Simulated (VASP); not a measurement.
Method: PBE GGA, VASP's PBE PAW potentials (set 64) (plane waves; VASP).

A VASP calculation is set up with these files.

KPOINTS:
```
K-points
0
gamma
  9 9 9
0 0 0
```

**POSCAR**
```
Bi
1
    4.0729710000    -2.3418570000     0.0000000000
    4.0729710000     2.3418570000     0.0000000000
    2.8582590000     0.0000000000     3.8141740000
Bi
2
Direct
  0.2340000000   0.2340000000   0.2340000000
  0.7717410000   0.7717410000   0.7660000000
```

INCAR:
```
! general
SYSTEM  = Bi
PREC    = Accurate
ENCUT   = 400
LREAL   = .FALSE.
LASPH   = .TRUE.
NBANDS  = 16

! electronic loop
EDIFF   = 1E-6
NELM    = 100
ALGO    = Normal
LMAXMIX = 4

! smearing
ISMEAR  = 1
SIGMA   = 0.1

! functional
GGA     = PE

! ions
ISIF    = 2

! output
LWAVE   = .FALSE.
LCHARG  = .FALSE.
```

POTCAR, in this order: Bi_d (PBE.64 set). Program: vasp_std.

### Question
What will the output report for the number of irreducible k-points (NKPTS), largest plane-wave count, number of space-group operations, FFT grid (NGX, NGY, NGZ)?

### Answer

number of irreducible k-points (NKPTS): 205
largest plane-wave count: 1340
number of space-group operations: 4
FFT grid (NGX, NGY, NGZ): 32 × 32 × 32

The crystal is Bi in a distorted A7 structure: the cell is strained and the atoms are displaced, which lowers the symmetry from R-3m to C2/m. The cell was not relaxed at this level. The run is one of a series of settings (NBANDS = 16 against the base run), some of them coarse on purpose. VASP warned that the highest band is occupied, so more bands are needed.
